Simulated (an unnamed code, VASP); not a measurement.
# Cross-check of Pt16S (S/Pt(111)) between VASP and the unnamed code

Aim: how closely do two programs agree when they are given the same cell, functional and k mesh? Of the first pair: The structure shown is the start of the unnamed-code relaxation below; VASP solves that cell, so the two are compared at the walk's first step.

Program: the unnamed code. Level of theory: plane waves, with VASP 6.6.1 beside it; PBE. Results are calculated unless marked as measured.

## Step 1: Set-up

The cell holds 17 atoms: 16 Pt and 1 S. Its edges and angles: a = 5.544 Å, b = 5.544 Å, c = 26.803 Å, α = 90.0°, β = 90.0°, γ = 60.0°. Vacuum lies along c.

## Step 2: unnamed code: relaxation, PBE

The unnamed code runs on its default PAW (the set named soft_2) files.

The two programs are compared at the cell with which this relaxation starts, whose forces are those of its first step.

input.yaml

```yaml
crystal:
  lattice:
    - [5.5437171645, 1.0e-10, 0.0]
    - [2.7718585822, 4.8009998959, 0.0]
    - [0.0, 0.0, 26.8030568336]
  atoms:
    - { symbol: Pt, position: [0.0, 0.0, 0.3357825958] }
    - { symbol: Pt, position: [0.1666666667, 0.1666666667, 0.420221213] }
    - { symbol: Pt, position: [0.3333333333, 0.3333333333, 0.5062845127] }
    - { symbol: Pt, position: [0.0, 0.0, 0.5934208771] }
    - { symbol: Pt, position: [0.0, 0.5, 0.3357825958] }
    - { symbol: Pt, position: [0.1666666667, 0.6666666667, 0.420221213] }
    - { symbol: Pt, position: [0.3333333333, 0.8333333333, 0.5062845127] }
    - { symbol: Pt, position: [0.0, 0.5, 0.5934208771] }
    - { symbol: Pt, position: [0.5, 0.0, 0.3357825958] }
    - { symbol: Pt, position: [0.6666666667, 0.1666666667, 0.420221213] }
    - { symbol: Pt, position: [0.8333333333, 0.3333333333, 0.5062845127] }
    - { symbol: Pt, position: [0.5, 0.0, 0.5934208771] }
    - { symbol: Pt, position: [0.5, 0.5, 0.3357825958] }
    - { symbol: Pt, position: [0.6666666667, 0.6666666667, 0.420221213] }
    - { symbol: Pt, position: [0.8333333333, 0.8333333333, 0.5062845127] }
    - { symbol: Pt, position: [0.5, 0.5, 0.5934208771] }
    - { symbol: S, position: [0.1666666667, 0.1666666667, 0.6642174042] }
kpoints:
  mp_grid: { grid: [6, 6, 1] }
hamiltonian:
  xc: pbe
scf:
  occupations: { method: fermi_dirac, width: 0.1 }
  convergence: { dr2_threshold: 1.0e-08 }
efield:
  axis: 3
  dipole_correction: true
  ramp_position: 0.97
  ramp_width: 0.06
relax:
  f_tol: 0.02
  max_steps: 60
  constraints: [{ sites: [0, 1, 4, 5, 8, 9, 12, 13] }]
output:
  dos: { projected: true, e_range: [-8, 4] }
  write_potential: true
  write_density: true
  volumetric_format: npy
  elf: true
```

Command:

```console
$ dft run input.yaml --threads 4 --pin off --max-ram 6144MiB --backend cpu --events-out ev --progress --plain --runs-dir out
```

Numbers of over 12 decimals in the logs are rounded to 6 here.

What it wrote:

```text
Engine: dft, x86_64-unknown-linux-gnu
Pseudopotentials: kind: paw
Pseudopotential: Pt, paw, valence charge 18, recommended cutoff 420 eV (normal), Pt.paw
Pseudopotential: S, paw, valence charge 6, recommended cutoff 420 eV (normal), S.paw
Functional definition: PBE
  parameter kappa = 0.804
  parameter beta = 0.066725
  exchange = pbe_x(kappa = kappa, mu = beta*pi^2/3)
  correlation = pbe_c(beta = beta)
Crystal: 17 atoms, lattice volume = 713.374 Å³
Basis set: ecut = 420 eV, 13997 PW (Γ), exchange–correlation on 80×80×360 points (8 copies of the dense FFT grid, shifted against one another)
Bands: 177, of which v1, the nominal top of the filled ones, is band 147 counted from 1 (146 counted from 0)
Symmetry: 6 space group operations
Space group: P3m1 (ITA 156), of the structure as read, at distance tolerance 8.9e-5 Å
k-points: 7 of 36 (time reversal used)
Non-local potential: Pt, projectors of the file, l = 0: 3, l = 1: 2, l = 2: 2, l = 3: 1
Non-local potential: S, projectors of the file, l = 0: 2, l = 1: 2, l = 2: 2
PAW form: soft (Blöchl's): semilocal exchange-correlation on the pseudo side does not see the compensation charge
PAW one-centre angular grid: Pt, 590 points (default); XC on 64 Gauss nodes
PAW one-centre angular grid: S, 110 points (default); XC on 64 Gauss nodes
Initial density: superposition of atomic densities (neutral atoms: chi_scale 0, normalization atom), corrected by the library's trained network
Initial wavefunctions: pseudopotential atomic-orbital guess
Functional: x = pbe(κ = 0.804, μ = 0.219515), c = pbe(β = 0.066725)
SCF iter   1: F=—  HF=-201267.255158 eV  |F-HF|=—  |Δ(HF+E_count)|=         —  Δρ=7.38e-3  dr2=5.33e0  ethr=1.77e-3  p=0.012 e·Å  D=3.13e-3 V/Å  ΔV_dip=-0.08 eV  dr2_dipole=2.05e0  V_vac-E_F(+/−)=5.12/5.20 eV  ⟨swp⟩=7.0  Hψ=5135  notcnv=0  defer=64
efield: sawtooth ramp at fractional position 0.9700 (set: `efield.ramp_position`, or a place that a band, a saddle search or an elastic batch's reference lends), width 0.0600; the density the first Hamiltonian is built on has a dipole p = 0.012 e·Å; the dipole correction subtracts the counter field D = 3.13e-3 V/Å, which shifts the + side's vacuum level by -0.08 eV against the − side's; the planar-averaged density in the ramp window peaks in size at 1.2e-5 e/Å³
preconditioner: auto → LDOS  [metal: Δε(μ)=0.022 eV  Ē_g=7.365 eV  σ=0.100 eV  W_gap=0.05  n_scr=152 (ndim 8)  ℏωp=17.9 eV  f_vac=0.585  D(μ)=26.93/eV (n_scr^D=202)  β→1.0]
SCF iter   2: F=—  HF=-201267.222313 eV  |F-HF|=—  |Δ(HF+E_count)|=   3.28e-2  Δρ=2.92e-3  dr2=2.45e-1  ethr=1.77e-3  p=0.061 e·Å  D=1.55e-2 V/Å  ΔV_dip=-0.41 eV  dr2_dipole=5.87e-2  V_vac-E_F(+/−)=5.26/5.67 eV  ⟨swp⟩=2.0  Hψ=1436  notcnv=0  defer=84
SCF iter   3: F=—  HF=-201267.221956 eV  |F-HF|=—  |Δ(HF+E_count)|=   3.57e-4  Δρ=1.80e-3  dr2=1.04e-1  ethr=8.32e-5  p=0.056 e·Å  D=1.41e-2 V/Å  ΔV_dip=-0.38 eV  dr2_dipole=5.91e-3  V_vac-E_F(+/−)=5.24/5.62 eV  ⟨swp⟩=2.0  Hψ=1836  notcnv=0  defer=88
SCF iter   4: F=—  HF=-201267.209868 eV  |F-HF|=—  |Δ(HF+E_count)|=   1.21e-2  Δρ=6.63e-4  dr2=1.12e-2  ethr=3.52e-5  p=0.063 e·Å  D=1.61e-2 V/Å  ΔV_dip=-0.43 eV  dr2_dipole=1.11e-5  V_vac-E_F(+/−)=5.27/5.70 eV  ⟨swp⟩=2.0  Hψ=1734  notcnv=0  defer=88
SCF iter   5: F=—  HF=-201267.208643 eV  |F-HF|=—  |Δ(HF+E_count)|=   1.22e-3  Δρ=3.46e-4  dr2=3.90e-3  ethr=3.82e-6  p=0.062 e·Å  D=1.58e-2 V/Å  ΔV_dip=-0.42 eV  dr2_dipole=3.28e-5  V_vac-E_F(+/−)=5.27/5.69 eV  ⟨swp⟩=3.3  Hψ=2206  notcnv=0  defer=88
SCF iter   6: F=—  HF=-201267.208572 eV  |F-HF|=—  |Δ(HF+E_count)|=   7.05e-5  Δρ=1.54e-4  dr2=1.13e-3  ethr=1.33e-6  p=0.062 e·Å  D=1.57e-2 V/Å  ΔV_dip=-0.42 eV  dr2_dipole=6.15e-10  V_vac-E_F(+/−)=5.27/5.69 eV  ⟨swp⟩=1.0  Hψ=1149  notcnv=0  defer=88
SCF iter   7: F=—  HF=-201267.208534 eV  |F-HF|=—  |Δ(HF+E_count)|=   3.81e-5  Δρ=5.86e-5  dr2=1.04e-4  ethr=3.85e-7  p=0.062 e·Å  D=1.58e-2 V/Å  ΔV_dip=-0.42 eV  dr2_dipole=1.10e-6  V_vac-E_F(+/−)=5.27/5.69 eV  ⟨swp⟩=1.0  Hψ=1149  notcnv=0  defer=88
SCF iter   8: F=—  HF=-201267.208521 eV  |F-HF|=—  |Δ(HF+E_count)|=   1.31e-5  Δρ=2.60e-5  dr2=1.58e-5  ethr=3.54e-8  p=0.062 e·Å  D=1.58e-2 V/Å  ΔV_dip=-0.42 eV  dr2_dipole=6.61e-7  V_vac-E_F(+/−)=5.27/5.69 eV  ⟨swp⟩=2.0  Hψ=1707  notcnv=0  defer=88
SCF iter   9: F=—  HF=-201267.208885 eV  |F-HF|=—  |Δ(HF+E_count)|=   3.64e-4  Δρ=1.05e-5  dr2=1.95e-6  ethr=5.38e-9  p=0.062 e·Å  D=1.58e-2 V/Å  ΔV_dip=-0.42 eV  dr2_dipole=1.52e-8  V_vac-E_F(+/−)=5.27/5.69 eV  ⟨swp⟩=2.0  Hψ=1853  notcnv=0  defer=87
SCF iter  10: F=—  HF=-201267.208885 eV  |F-HF|=—  |Δ(HF+E_count)|=   2.71e-9  Δρ=4.56e-6  dr2=5.09e-7  ethr=6.62e-10  p=0.062 e·Å  D=1.58e-2 V/Å  ΔV_dip=-0.42 eV  dr2_dipole=1.00e-8  V_vac-E_F(+/−)=5.27/5.69 eV  ⟨swp⟩=2.0  Hψ=1728  notcnv=0  defer=87
[...]
atom  14  Pt     0.07498937     0.04329513     0.51708312
  atom  15  Pt    -0.00000000    -0.00000000    -0.00391040
  atom  16  Pt    -0.00000000     0.00000000     0.00130115
  atom  17  S     -0.00000000    -0.00000000     0.00175539
  max |Σ_I F_I| component: 2.53e-6 eV/Å
--- Band table (eV; the first three rows and the last of 7) ---
  k-point 0: bands = [... 143 lower, 4.8859, 4.9186, 4.9186, 5.0068, 5.0068, 5.0377, 5.2738, 5.2878, ... 26 higher]
  k-point 1: bands = [... 143 lower, 4.6264, 4.7110, 4.7514, 4.7660, 4.9171, 4.9238, 4.9888, 5.1082, ... 26 higher]
  k-point 2: bands = [... 143 lower, 4.2464, 4.4310, 4.5627, 4.5820, 4.6877, 4.6956, 4.9227, 4.9636, ... 26 higher]
  k-point 6: bands = [... 143 lower, 4.2189, 4.2600, 4.2729, 4.2746, 4.3095, 4.3203, 4.3530, 4.4098, ... 26 higher]
--- Relaxed structure (5 steps of the walk, 5 accepted, 0 SCFs on fresh bases) ---
  F+E_penalty+E_count = -201267.80844624 eV   max|allowed force component| = 3.910e-3 eV/Å
  atoms:
    - { symbol: Pt, position: [-1.7959490104491818e-17, -1.7959490104491818e-17, 0.335783] }
    - { symbol: Pt, position: [0.166667, 0.166667, 0.420221] }
    - { symbol: Pt, position: [0.332804, 0.332804, 0.506136] }
    - { symbol: Pt, position: [-0.00537181, -0.00537181, 0.596988] }
    - { symbol: Pt, position: [0.0, 0.500000, 0.335783] }
    - { symbol: Pt, position: [0.166667, 0.666667, 0.420221] }
    - { symbol: Pt, position: [0.332804, 0.834392, 0.506136] }
    - { symbol: Pt, position: [-0.00537181, 0.510744, 0.596988] }
    - { symbol: Pt, position: [0.500000, -1.7959490104895715e-17, 0.335783] }
    - { symbol: Pt, position: [0.666667, 0.166667, 0.420221] }
    - { symbol: Pt, position: [0.834392, 0.332804, 0.506136] }
    - { symbol: Pt, position: [0.510744, -0.00537181, 0.596988] }
    - { symbol: Pt, position: [0.500000, 0.500000, 0.335783] }
    - { symbol: Pt, position: [0.666667, 0.666667, 0.420221] }
    - { symbol: Pt, position: [0.833333, 0.833333, 0.510484] }
    - { symbol: Pt, position: [0.500000, 0.500000, 0.591085] }
    - { symbol: S, position: [0.166667, 0.166667, 0.655180] }
```

Run time: 66 s. Hardware: 4 threads of Intel Xeon 6975P-C (Granite Rapids), shared host; peak memory 3 GiB.

Reading the cycles: dr2 is the Hartree energy of the density residual (eV), the measure of convergence; HF is the Harris–Foulkes estimate of the energy, which meets the free energy F at convergence.

(Part 1 of 2 ends here.)

[Lines on the potential files, build, host, timing and source positions are cut from VASP's logs without a mark.]

[Logs are printed without paths, hosts, clocks, repeated set-up lines and the standing remarks that a program may print on its own settings, such as how far it seeks lower states.]

[Hosts, paths, dates, database ids (printed as entryN), source tags and the programs' standing remarks are cut or masked in the printed files.]

[VASP runs that did not converge can be left out without a line of their own.]
